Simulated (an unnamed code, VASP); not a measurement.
**Cross-check of Ti3Nb5C8 between VASP and the unnamed code**

Wanted: the spread between two codes on one cell, functional and k mesh. Of the first pair: The structure shown is frame 19 of the unnamed code's trajectory.

Main program and level: unnamed code; plane waves, with VASP 6.6.1 beside it; PBE.

## (1) The structure

The cell holds 64 atoms: 20 Nb, 32 C and 12 Ti. Cell: a = 8.834 Å, b = 8.834 Å, c = 8.834 Å, α = 90.0°, β = 90.0°, γ = 90.0°. It derives from NbC (rock-salt), repeated 2×2×2. Rock-salt NbC, 2 x 2 x 2 conventional cells, 12 of 32 Nb sites given to Ti at random (x = 0.375), lattice by Vegard's rule (a = 4.417 A); (so at first; earlier steps may have moved the atoms), displaced by a Gaussian of 0.02 A.

## (2) the unnamed code: dynamics, PBE

The unnamed code runs on its default PAW (the set named soft_2) files.

One frame of this run of dynamics is then solved in both programs, so the motion causes no difference.

Contents of input.yaml:

```yaml
crystal:
  lattice:
    - [8.8336, 0.0, 0.0]
    - [0.0, 8.8336, 0.0]
    - [0.0, 0.0, 8.8336]
  atoms:
    - { symbol: Nb, position: [0.00199, 0.99924, 0.00135] }
    - { symbol: C, position: [0.25231, 0.00284, 0.999] }
    - { symbol: Nb, position: [0.99948, 0.25152, 0.2509] }
    - { symbol: C, position: [0.25247, 0.25115, 0.25301] }
    - { symbol: Nb, position: [0.24844, 0.00361, 0.24897] }
    - { symbol: C, position: [0.00267, 0.00276, 0.24676] }
    - { symbol: Nb, position: [0.24731, 0.2541, 0.99803] }
    - { symbol: C, position: [0.00019, 0.25347, 0.99863] }
    - { symbol: Nb, position: [0.99906, 0.99993, 0.49986] }
    - { symbol: C, position: [0.25243, 0.00218, 0.49772] }
    - { symbol: Nb, position: [0.99944, 0.2538, 0.75142] }
    - { symbol: C, position: [0.25123, 0.25203, 0.75189] }
    - { symbol: Ti, position: [0.25189, 0.99709, 0.75044] }
    - { symbol: C, position: [0.99955, 0.00443, 0.7492] }
    - { symbol: Nb, position: [0.25131, 0.25077, 0.49707] }
    - { symbol: C, position: [0.99953, 0.24403, 0.49992] }
    - { symbol: Nb, position: [0.00309, 0.50025, 0.99634] }
    - { symbol: C, position: [0.25133, 0.49901, 0.99666] }
    - { symbol: Nb, position: [0.99523, 0.7529, 0.24904] }
    - { symbol: C, position: [0.24918, 0.74921, 0.25142] }
    - { symbol: Nb, position: [0.25228, 0.50181, 0.249] }
    - { symbol: C, position: [0.00187, 0.50387, 0.25168] }
    - { symbol: Nb, position: [0.25088, 0.75171, 0.99921] }
    - { symbol: C, position: [0.00201, 0.74946, 0.99929] }
    - { symbol: Nb, position: [0.00416, 0.49871, 0.50005] }
    - { symbol: C, position: [0.2457, 0.49909, 0.49899] }
    - { symbol: Ti, position: [0.00393, 0.75317, 0.7473] }
    - { symbol: C, position: [0.24862, 0.75022, 0.7483] }
    - { symbol: Ti, position: [0.24831, 0.50049, 0.7483] }
    - { symbol: C, position: [0.00462, 0.50143, 0.74444] }
    - { symbol: Nb, position: [0.25009, 0.75053, 0.50082] }
    - { symbol: C, position: [0.99634, 0.75156, 0.50041] }
    - { symbol: Ti, position: [0.50318, 0.9972, 0.9997] }
    - { symbol: C, position: [0.75081, 0.99704, 0.99743] }
    - { symbol: Ti, position: [0.50092, 0.24539, 0.2496] }
    - { symbol: C, position: [0.74711, 0.24813, 0.25008] }
    - { symbol: Nb, position: [0.74714, 0.00106, 0.24906] }
    - { symbol: C, position: [0.49752, 0.00294, 0.24782] }
    - { symbol: Nb, position: [0.75158, 0.24957, 0.99908] }
    - { symbol: C, position: [0.49923, 0.24514, 0.0016] }
    - { symbol: Ti, position: [0.49969, 0.00136, 0.49722] }
    - { symbol: C, position: [0.74892, 0.0027, 0.50029] }
    - { symbol: Nb, position: [0.49856, 0.25025, 0.74978] }
    - { symbol: C, position: [0.74453, 0.25146, 0.75067] }
    - { symbol: Nb, position: [0.7516, 0.0007, 0.74797] }
    - { symbol: C, position: [0.50092, 0.9973, 0.75154] }
    - { symbol: Ti, position: [0.74943, 0.247, 0.50073] }
    - { symbol: C, position: [0.49981, 0.25285, 0.49832] }
    - { symbol: Nb, position: [0.50257, 0.50026, 0.00277] }
    - { symbol: C, position: [0.74798, 0.50167, 0.00037] }
    - { symbol: Ti, position: [0.50015, 0.74808, 0.2502] }
    - { symbol: C, position: [0.7504, 0.75164, 0.25296] }
    - { symbol: Ti, position: [0.75194, 0.49919, 0.25096] }
    - { symbol: C, position: [0.50393, 0.49547, 0.24802] }
    - { symbol: Ti, position: [0.75155, 0.74901, 0.00251] }
    - { symbol: C, position: [0.49746, 0.7464, 0.00221] }
    - { symbol: Nb, position: [0.49882, 0.50006, 0.49943] }
    - { symbol: C, position: [0.74934, 0.50038, 0.5042] }
    - { symbol: Ti, position: [0.4967, 0.74877, 0.75087] }
    - { symbol: C, position: [0.75345, 0.74982, 0.75156] }
    - { symbol: Ti, position: [0.75098, 0.49884, 0.75094] }
    - { symbol: C, position: [0.50068, 0.50038, 0.749] }
    - { symbol: Nb, position: [0.74997, 0.75794, 0.49974] }
    - { symbol: C, position: [0.50022, 0.74924, 0.50379] }
kpoints:
  mp_grid: { grid: [1, 1, 1] }
hamiltonian:
  xc: pbe
scf:
  occupations: { method: gaussian, width: 0.05 }
output:
  forces: true
md:
  timestep: 1.0
  n_steps: 57
  ensemble: nvt_langevin
  temperature: 900
  initial_velocities: maxwell_boltzmann
  seed: 2555
```

Run with:

```bash
$ dft run input.yaml --threads 8 --pin off --max-ram 15872MiB --backend cpu --events-out ev --progress --plain --runs-dir out
```

Numbers of over 12 decimals in the logs are rounded to 6 here.

Log:

```text
Warning: md: disabling space-group detection — thermal motion breaks the input geometry's symmetry, so no spatial operation reduces the k-mesh or symmetrises the density; time reversal is kept, so that k and −k are solved as one point where they differ and the mesh holds both, and exact exchange and, on two spinor components, a DFT+U term hold to it where the run has them: on two components no moment then forms, and  [...]
Engine: dft, aarch64-unknown-linux-gnu
Pseudopotentials: kind: paw
Pseudopotential: Nb, paw, valence charge 13, recommended cutoff 420 eV (normal), Nb.paw
Pseudopotential: C, paw, valence charge 4, recommended cutoff 420 eV (normal), C.paw
Pseudopotential: Ti, paw, valence charge 12, recommended cutoff 420 eV (normal), Ti.paw
Functional definition: PBE
  parameter kappa = 0.804
  parameter beta = 0.066725
  exchange = pbe_x(kappa = kappa, mu = beta*pi^2/3)
  correlation = pbe_c(beta = beta)
Crystal: 64 atoms, lattice volume = 689.308 Å³
Basis set: ecut = 420 eV, 13397 PW (Γ), exchange–correlation on 120×120×120 points (8 copies of the dense FFT grid, shifted against one another)
Bands: 330, of which v1, the nominal top of the filled ones, is band 266 counted from 1 (265 counted from 0)
Symmetry: 1 space group operations
k-points: 1
Non-local potential: Nb, projectors of the file, l = 0: 3, l = 1: 2, l = 2: 2, l = 3: 1
Non-local potential: C, projectors of the file, l = 0: 2, l = 1: 2, l = 2: 1
Non-local potential: Ti, projectors of the file, l = 0: 3, l = 1: 2, l = 2: 3, l = 3: 1
PAW form: soft (Blöchl's): semilocal exchange-correlation on the pseudo side does not see the compensation charge
PAW one-centre angular grid: Nb, 590 points (default); XC on 64 Gauss nodes
PAW one-centre angular grid: C, 110 points (default); XC on 64 Gauss nodes
PAW one-centre angular grid: Ti, 590 points (default); XC on 64 Gauss nodes
Initial density: superposition of atomic densities (neutral atoms: chi_scale 0, normalization atom), corrected by the library's trained network
Initial wavefunctions: pseudopotential atomic-orbital guess
Functional: x = pbe(κ = 0.804, μ = 0.219515), c = pbe(β = 0.066725)
SCF iter   1: F=—  HF=-129113.239533 eV  |F-HF|=—  |Δ(HF+E_count)|=         —  Δρ=1.29e-2  dr2=1.27e0  ethr=1.77e-3  ⟨swp⟩=4.0  Hψ=1190  notcnv=0  defer=11
preconditioner: auto → Resta (q_TF=auto, 2.613 Å⁻¹)  ε∞=11.4  [insulator: Δε(μ)=0.852 eV  Ē_g=7.303 eV  σ=0.050 eV  W_gap=0.61  n_scr=202 (ndim 8)  ℏωp=23.5 eV  f_vac=0.000  D(μ)=61.09/eV (n_scr^D=738)  ε∞_Penn≈11.4]
SCF iter   2: F=—  HF=-129113.072646 eV  |F-HF|=—  |Δ(HF+E_count)|=   1.67e-1  Δρ=6.80e-3  dr2=3.03e-1  ethr=2.38e-4  ⟨swp⟩=2.0  Hψ=472  notcnv=0  defer=57
SCF iter   3: F=—  HF=-129113.031152 eV  |F-HF|=—  |Δ(HF+E_count)|=   4.15e-2  Δρ=1.27e-3  dr2=8.92e-3  ethr=5.69e-5  ⟨swp⟩=2.0  Hψ=365  notcnv=0  defer=57
SCF iter   4: F=—  HF=-129113.030306 eV  |F-HF|=—  |Δ(HF+E_count)|=   8.46e-4  Δρ=2.34e-4  dr2=2.95e-4  ethr=1.68e-6  ⟨swp⟩=2.0  Hψ=365  notcnv=0  defer=57
SCF iter   5: F=—  HF=-129113.030306 eV  |F-HF|=—  |Δ(HF+E_count)|=   8.56e-8  Δρ=5.04e-5  dr2=1.21e-5  ethr=5.54e-8  ⟨swp⟩=2.0  Hψ=412  notcnv=0  defer=57
SCF iter   6: F=—  HF=-129113.031855 eV  |F-HF|=—  |Δ(HF+E_count)|=   1.55e-3  Δρ=1.37e-5  dr2=7.50e-7  ethr=2.27e-9  ⟨swp⟩=2.0  Hψ=598  notcnv=0  defer=57
SCF iter   7: F=-129113.031855 eV  HF=-129113.031855 eV  |F-HF|=4.63e-9  |Δ(HF+E_count)|=   3.21e-7  Δρ=2.60e-6  dr2=3.06e-8  ethr=1.20e-11  ⟨swp⟩=4.0  Hψ=1007  notcnv=0
SCF 1 converged in 7 iterations: F = -129113.031855 eV  dr2 = 3.06e-8
  greatest PAW one-centre occupation: 0.999 electrons in one spin orbital (limit 2), on the Ti atom at site 54 (counted from 0), in its partial waves of l = 0
md step     0: t =     0.00 fs  T =   885.9 K  F+E_penalty+E_count = -129113.03185549 eV  E_kin = 7.329042 eV  (7 SCF iters)
[...]
md step    29: t =    29.00 fs  T =   645.1 K  F+E_penalty+E_count = -129110.54414555 eV  E_kin = 5.336536 eV  (5 SCF iters)
md step    30: t =    30.00 fs  T =   654.9 K  F+E_penalty+E_count = -129110.44998097 eV  E_kin = 5.417981 eV  (6 SCF iters)
md step    31: t =    31.00 fs  T =   634.8 K  F+E_penalty+E_count = -129110.28583820 eV  E_kin = 5.251424 eV  (5 SCF iters)
md step    32: t =    32.00 fs  T =   607.4 K  F+E_penalty+E_count = -129110.07417965 eV  E_kin = 5.024895 eV  (5 SCF iters)
md step    33: t =    33.00 fs  T =   574.9 K  F+E_penalty+E_count = -129109.83421845 eV  E_kin = 4.756068 eV  (5 SCF iters)
md step    34: t =    34.00 fs  T =   521.7 K  F+E_penalty+E_count = -129109.58096637 eV  E_kin = 4.315983 eV  (5 SCF iters)
md step    35: t =    35.00 fs  T =   507.4 K  F+E_penalty+E_count = -129109.32476437 eV  E_kin = 4.197320 eV  (5 SCF iters)
md step    36: t =    36.00 fs  T =   502.9 K  F+E_penalty+E_count = -129109.08076119 eV  E_kin = 4.160270 eV  (5 SCF iters)
md step    37: t =    37.00 fs  T =   479.2 K  F+E_penalty+E_count = -129108.87417595 eV  E_kin = 3.963917 eV  (5 SCF iters)
md step    38: t =    38.00 fs  T =   441.8 K  F+E_penalty+E_count = -129108.70684951 eV  E_kin = 3.654925 eV  (5 SCF iters)
md step    39: t =    39.00 fs  T =   416.2 K  F+E_penalty+E_count = -129108.58020257 eV  E_kin = 3.442971 eV  (5 SCF iters)
md step    40: t =    40.00 fs  T =   427.0 K  F+E_penalty+E_count = -129108.50643363 eV  E_kin = 3.532053 eV  (6 SCF iters)
md step    41: t =    41.00 fs  T =   433.4 K  F+E_penalty+E_count = -129108.48720338 eV  E_kin = 3.585414 eV  (5 SCF iters)
md step    42: t =    42.00 fs  T =   445.8 K  F+E_penalty+E_count = -129108.51642189 eV  E_kin = 3.687552 eV  (5 SCF iters)
md step    43: t =    43.00 fs  T =   498.1 K  F+E_penalty+E_count = -129108.60414890 eV  E_kin = 4.120387 eV  (5 SCF iters)
md step    44: t =    44.00 fs  T =   533.9 K  F+E_penalty+E_count = -129108.74093443 eV  E_kin = 4.416404 eV  (5 SCF iters)
md step    45: t =    45.00 fs  T =   548.9 K  F+E_penalty+E_count = -129108.89792198 eV  E_kin = 4.540853 eV  (5 SCF iters)
md step    46: t =    46.00 fs  T =   579.1 K  F+E_penalty+E_count = -129109.07647607 eV  E_kin = 4.791009 eV  (5 SCF iters)
md step    47: t =    47.00 fs  T =   608.3 K  F+E_penalty+E_count = -129109.26705353 eV  E_kin = 5.032173 eV  (5 SCF iters)
md step    48: t =    48.00 fs  T =   616.4 K  F+E_penalty+E_count = -129109.44456979 eV  E_kin = 5.099276 eV  (5 SCF iters)
md step    49: t =    49.00 fs  T =   655.0 K  F+E_penalty+E_count = -129109.61142899 eV  E_kin = 5.418530 eV  (5 SCF iters)
md step    50: t =    50.00 fs  T =   663.2 K  F+E_penalty+E_count = -129109.76861288 eV  E_kin = 5.486469 eV  (6 SCF iters)
md step    51: t =    51.00 fs  T =   683.4 K  F+E_penalty+E_count = -129109.90955410 eV  E_kin = 5.653502 eV  (5 SCF iters)
md step    52: t =    52.00 fs  T =   684.1 K  F+E_penalty+E_count = -129110.03442003 eV  E_kin = 5.659597 eV  (5 SCF iters)
md step    53: t =    53.00 fs  T =   712.6 K  F+E_penalty+E_count = -129110.14619968 eV  E_kin = 5.895406 eV  (5 SCF iters)
md step    54: t =    54.00 fs  T =   712.3 K  F+E_penalty+E_count = -129110.23683587 eV  E_kin = 5.892547 eV  (5 SCF iters)
md step    55: t =    55.00 fs  T =   747.0 K  F+E_penalty+E_count = -129110.29716522 eV  E_kin = 6.179717 eV  (5 SCF iters)
md step    56: t =    56.00 fs  T =   739.7 K  F+E_penalty+E_count = -129110.32055810 eV  E_kin = 6.119062 eV  (5 SCF iters)
[...]
md step    57: t =    57.00 fs  T =   705.9 K  F+E_penalty+E_count = -129110.30967744 eV  E_kin = 5.839965 eV  (6 SCF iters)
SCF converged after 6 iterations
Free energy (F): -129110.309677 eV
Harris-Foulkes:  -129110.309677 eV  (|F-HF|=9.34e-9)
Internal energy: -129110.305891 eV  (E = F + TS)
E sigma→0 (E₀):  -129110.307784 eV
Entropy (-TS):   -0.003787 eV (-0.059 meV/atom)
Fermi energy:    17.592890 eV
--- Per-component energies (eV) ---
  E_band       = -2000.328367
  E_kinetic    = 14058.336504
  E_local      = -23423.182255  (includes V_loc(G=0)·N_el)
  E_nonlocal   = 3247.117664
  E_hartree    = 8088.676606
  E_xc         = -6278.150795
  E_vxc        = -7709.763756  (∫ρ·V_xc dr)
  E_paw        = -77167.591442  (= ΣΔE_a)
  E_vpaw       = -4350.192267  (= ΣTr[D̂ρ^β])
  E_aug_tail   = 0.001773  (compensation charges beyond the density's cutoff)
  E_ewald      = -47635.513945
  E_smearing   = -0.003787  (= −TS)
  E_closure    = 0.000000  (closes the sum)
  Σ components = -129110.309677   (vs F -129110.309677, Δ=0.00e0)
--- Forces (eV/Å), atoms counted from 1 ---
  atom   1  Nb     0.22293327     0.60543157    -1.53419624
  atom   2  C     -0.18963380     0.31147368    -0.69867072
  atom   3  Nb     0.28897016     0.48769102     0.09108348
  atom   4  C     -0.09401097    -0.59363732     1.15972186
  atom   5  Nb     0.35431161    -0.30968929     0.41746292
  atom   6  C      0.18498956    -1.16802526     1.08687287
  atom   7  Nb     0.09223741    -0.09371364    -0.37999140
  atom   8  C      0.86679657    -0.72248153    -0.83739181
  atom   9  Nb     0.06590976    -0.31049925    -2.09077887
  atom  10  C      1.40786127    -0.38976930     0.26524603
  atom  11  Nb    -1.35123266     0.15954926    -0.04645609
  atom  12  C      0.13529374    -0.86012352    -0.48462331
  atom  13  Ti     0.35436487     0.25286457    -0.33229880
  atom  14  C      0.06359610     0.29910880     2.02838560
  atom  15  Nb    -0.87679359    -0.41357891    -0.10516754
  atom  16  C     -0.08739691    -0.20980821     1.39315607
  atom  17  Nb     0.58471743    -0.41979402    -1.73780188
  atom  18  C     -0.33047049    -0.93373411     1.47654087
  atom  19  Nb    -0.74299957     1.08024283    -0.11957799
  atom  20  C     -1.19431873    -0.51752132    -0.02946410
  atom  21  Nb     1.21249976     0.09726738    -0.57327162
  atom  22  C      0.55551891     0.69641453     0.74328188
  atom  23  Nb     0.65617604    -0.72366901     0.91073291
  atom  24  C     -0.87376774     0.56428540     0.67838951
[...]
atom  57  Nb    -3.27431198    -0.20342972     0.44537805
  atom  58  C      1.87291678    -1.24745011     0.66273350
  atom  59  Ti    -0.98010915     0.13702011     0.44592609
  atom  60  C     -1.01746293     0.36601114     0.03372333
  atom  61  Ti    -0.40764868    -0.31725342     1.37699795
  atom  62  C      0.25489784    -0.85781440     0.60504997
  atom  63  Nb     0.44271861     2.37640168    -1.75698207
  atom  64  C     -0.07923411     1.34469248     0.74909519
  max |Σ_I F_I| component: 4.05e-5 eV/Å
--- MD trajectory: 57 steps, t = 0.0 → 57.0 fs ---
  final state: T = 705.9 K   F+E_penalty+E_count = -129110.30967744 eV   E_kin = 5.839965 eV
```

It took 2.3 min on 8 threads of Arm Neoverse V1, shared host; peak memory 1.1 GiB.

(Continued in part 2 of 3.)

[Lines on the potential files, build, host, timing and source positions are cut from VASP's logs without a mark.]

[Logs are printed without paths, hosts, clocks, repeated set-up lines and the standing remarks that a program may print on its own settings, such as how far it seeks lower states.]

[Hosts, paths, dates, database ids (printed as entryN), source tags and the programs' standing remarks are cut or masked in the printed files.]

[VASP runs that did not converge can be left out without a line of their own.]
